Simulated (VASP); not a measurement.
Level of theory: optB88-vdW, VASP's PBE PAW potentials (set 64) (plane waves; VASP 6.6.1).

VASP input:

**INCAR**
```
SYSTEM = As
PREC = Accurate; ENCUT = 520; LREAL = .False.
LASPH = .True.
EDIFF = 1E-7; NELM = 100; ALGO = Normal
LMAXMIX = 4
ISMEAR = 1; SIGMA = 0.1
GGA = BO; LUSE_VDW = .True.; AGGAC = 0.0
PARAM1 = 0.1833333333; PARAM2 = 0.22
IBRION = 2; NSW = 30; ISIF = 4
EDIFFG = -0.01
LWAVE = .False.; LCHARG = .False.
```

**KPOINTS**
```
Automatic mesh
0
Gamma
12 12 12
0 0 0
```

POSCAR:
```
As
1
    3.6880564313    -1.8758321435     0.0048925872
    3.6880564313     1.8758321435     0.0048925872
    2.7298454472     0.0000000000     3.1094167332
As
2
Direct
  0.2269025727   0.2269025727   0.2269025727
  0.7730974273   0.7730974273   0.7730974273
```

POTCAR, in this order: As (PBE.64 set). Program: vasp_std.

Output of the run:

File OSZICAR:
```
       N       E                     dE             d eps       ncg     rms          rms(c)
DAV:   1     0.347092158516E+02    0.34709E+02   -0.43728E+03  3402   0.926E+02
DAV:   2    -0.488689555448E+01   -0.39596E+02   -0.38464E+02  5244   0.124E+02
DAV:   3    -0.616705755768E+01   -0.12802E+01   -0.12774E+01  4014   0.272E+01
DAV:   4    -0.617387766853E+01   -0.68201E-02   -0.68181E-02  4170   0.210E+00
DAV:   5    -0.617389730415E+01   -0.19636E-04   -0.19635E-04  3850   0.102E-01    0.322E+00
DAV:   6    -0.615350312425E+01    0.20394E-01   -0.18253E-02  3715   0.947E-01    0.196E+00
DAV:   7    -0.614693542238E+01    0.65677E-02   -0.34946E-02  3747   0.135E+00    0.108E-01
DAV:   8    -0.614699586335E+01   -0.60441E-04   -0.94496E-04  3544   0.248E-01    0.405E-02
DAV:   9    -0.614703349706E+01   -0.37634E-04   -0.71766E-05  4032   0.767E-02    0.202E-02
DAV:  10    -0.614703485794E+01   -0.13609E-05   -0.44486E-06  3930   0.165E-02    0.564E-03
DAV:  11    -0.614703497362E+01   -0.11568E-06   -0.95124E-07  3550   0.962E-03    0.119E-03
DAV:  12    -0.614703501848E+01   -0.44858E-07   -0.72647E-08  1921   0.198E-03
   1 F= -.61470350E+01 E0= -.61470157E+01  d E =-.614704E+01
       N       E                     dE             d eps       ncg     rms          rms(c)
DAV:   1    -0.615741656858E+01   -0.10382E-01   -0.57520E-01  3438   0.467E+00    0.177E-01
DAV:   2    -0.615884051760E+01   -0.14239E-02   -0.17762E-02  3817   0.100E+00    0.992E-02
DAV:   3    -0.615874996431E+01    0.90553E-04   -0.25687E-04  3908   0.112E-01    0.450E-02
DAV:   4    -0.615874657730E+01    0.33870E-05   -0.84950E-05  3752   0.641E-02    0.117E-02
DAV:   5    -0.615874651597E+01    0.61333E-07   -0.78673E-06  3522   0.213E-02    0.145E-03
DAV:   6    -0.615874656221E+01   -0.46244E-07   -0.35909E-07  3689   0.512E-03
   2 F= -.61587466E+01 E0= -.61587544E+01  d E =-.117115E-01
       N       E                     dE             d eps       ncg     rms          rms(c)
DAV:   1    -0.615974068491E+01   -0.99417E-03   -0.14060E-01  3437   0.230E+00    0.873E-02
DAV:   2    -0.616009547427E+01   -0.35479E-03   -0.43479E-03  3825   0.499E-01    0.478E-02
DAV:   3    -0.616007423668E+01    0.21238E-04   -0.57050E-05  3911   0.535E-02    0.219E-02
DAV:   4    -0.616007247817E+01    0.17585E-05   -0.19787E-05  3749   0.312E-02    0.540E-03
DAV:   5    -0.616007229972E+01    0.17845E-06   -0.18007E-06  3522   0.103E-02    0.698E-04
DAV:   6    -0.616007231163E+01   -0.11909E-07   -0.76550E-08  1898   0.244E-03
   3 F= -.61600723E+01 E0= -.61600916E+01  d E =-.130373E-01
       N       E                     dE             d eps       ncg     rms          rms(c)
DAV:   1    -0.616389325709E+01   -0.38210E-02   -0.14765E-01  3458   0.230E+00    0.180E-01
DAV:   2    -0.616340391816E+01    0.48934E-03   -0.49678E-03  3529   0.502E-01    0.966E-02
DAV:   3    -0.616315792808E+01    0.24599E-03   -0.12239E-03  4409   0.216E-01    0.252E-02
DAV:   4    -0.616316534175E+01   -0.74137E-05   -0.83302E-05  3492   0.751E-02    0.117E-02
DAV:   5    -0.616316615095E+01   -0.80920E-06   -0.10810E-05  3805   0.252E-02    0.184E-03
DAV:   6    -0.616316622975E+01   -0.78792E-07   -0.79034E-07  3535   0.708E-03
   4 F= -.61631662E+01 E0= -.61631114E+01  d E =-.309392E-02
       N       E                     dE             d eps       ncg     rms          rms(c)
DAV:   1    -0.616487401274E+01   -0.17079E-02   -0.13961E-01  3462   0.225E+00    0.175E-01
DAV:   2    -0.616445687059E+01    0.41714E-03   -0.45914E-03  3536   0.483E-01    0.939E-02
DAV:   3    -0.616423900816E+01    0.21786E-03   -0.10905E-03  4392   0.204E-01    0.241E-02
DAV:   4    -0.616424560982E+01   -0.66017E-05   -0.74856E-05  3508   0.712E-02    0.113E-02
DAV:   5    -0.616424646608E+01   -0.85625E-06   -0.10124E-05  3857   0.243E-02    0.179E-03
DAV:   6    -0.616424654373E+01   -0.77648E-07   -0.74325E-07  3519   0.686E-03
   5 F= -.61642465E+01 E0= -.61641717E+01  d E =-.417423E-02
```

OUTCAR:
```
------------------------ aborting loop because EDIFF is reached ----------------------------------------
  FORCE on cell =-STRESS in cart. coord.  units (eV):
  Direction    XX          YY          ZZ          XY          YZ          ZX
  --------------------------------------------------------------------------------------
  Total        0.7436485      0.7583179      0.7569203      0.0000000     -0.0000000     -0.0045278
  in kB       27.7257891     28.2727152     28.2206102      0.0000000     -0.0000000     -0.1688110
  external PRESSURE =      28.0730382 kB  Pullay stress =       0.0000000 kB
  volume of cell :       42.97
      direct lattice vectors                 reciprocal lattice vectors
     3.600375485 -1.902025019 -0.037996549     0.137646475 -0.262877720 -0.116352811
     3.600375485  1.902025019 -0.037996549     0.137646475  0.262877720 -0.116352811
     2.628784661  0.000000000  3.109877098     0.003363535  0.000000000  0.318712913
 POSITION                                       TOTAL-FORCE (eV/Angst)
 -----------------------------------------------------------------------------------
      2.25890      0.00000      0.69721        -0.008855      0.000000     -0.002733
      7.57064      0.00000      2.33668         0.008855      0.000000      0.002733
 -----------------------------------------------------------------------------------
    total drift:                                0.000000      0.000000     -0.000000
  FREE ENERGIE OF THE ION-ELECTRON SYSTEM (eV)
  ---------------------------------------------------
  free  energy   TOTEN  =        -6.1642465437 eV

  energy  without entropy=       -6.1640219092  energy(sigma->0) =       -6.16417167

 reached required accuracy - stopping structural energy minimisation
```
(Selected blocks of OUTCAR.)

### CONTCAR
```
As
   1.00000000000000
     3.6003754849036405   -1.9020250187739753   -0.0379965487136141
     3.6003754849036405    1.9020250187739753   -0.0379965487136141
     2.6287846613502341    0.0000000000000000    3.1098770976022942
  As
     2
Direct
     0.2298072306379478    0.2298072306379478    0.2298072306674905
     0.7701927693620521    0.7701927693620521    0.7701927693325096
```

### OUTCAR
```
 val. band max:        5.2876784678   @ k =   0.4167   0.0833   0.0833

 cond. band min:       5.3150231897   @ k =   0.3333   0.1667   0.1667


 Fermi energy:         5.2961979062

 k-point     1 :       0.0000    0.0000    0.0000
  band No.  band energies     occupation
      1      -9.5646      2.00000
      2      -0.5478      2.00000
      3       2.9613      2.00000
      4       3.3455      2.00000
      5       3.3455      2.00000
      6       7.3932      0.00000
      7       8.3603      0.00000
      8       8.3603      0.00000
      9      12.0479      0.00000

 k-point     2 :       0.0833   -0.0000    0.0000
  band No.  band energies     occupation
      1      -9.4734      2.00000
      2      -0.8866      2.00000
      3       2.9974      2.00000
      4       3.2981      2.00000
      5       3.3754      2.00000
      6       7.4699      0.00000
      7       8.1463      0.00000
      8       8.2201      0.00000
      9      11.5625      0.00000

 k-point     3 :       0.1667    0.0000   -0.0000
  band No.  band energies     occupation
      1      -9.2012      2.00000
      2      -1.7403      2.00000
      3       2.9373      2.00000
      4       3.1793      2.00000
      5       3.6033      2.00000
      6       7.3005      0.00000
      7       7.7173      0.00000
      8       7.8136      0.00000
      9      11.1985      0.00000

 k-point     4 :       0.2500   -0.0000   -0.0000
  band No.  band energies     occupation
      1      -8.7528      2.00000
      2      -2.8457      2.00000
      3       2.8568      2.00000
      4       3.0387      2.00000
      5       3.9282      2.00000
      6       6.7077     -0.00000
      7       7.1241     -0.00000
      8       7.2785     -0.00000
      9      11.6356      0.00000

 k-point     5 :       0.3333   -0.0000    0.0000
  band No.  band energies     occupation
      1      -8.1400      2.00000
      2      -4.0188      2.00000
      3       2.8448      2.00000
...
```

The compound is As in the a7 structure. This cell is one point of a volume scan, at 0.94 of the reference volume. Symmetry was kept, so distortions that lower it aren't found. The cell is metallic: the sixth band is filled at some k-points that aren't listed here, so the printed band maximum and minimum are only the mesh levels next to the Fermi energy, not the edges of a gap.
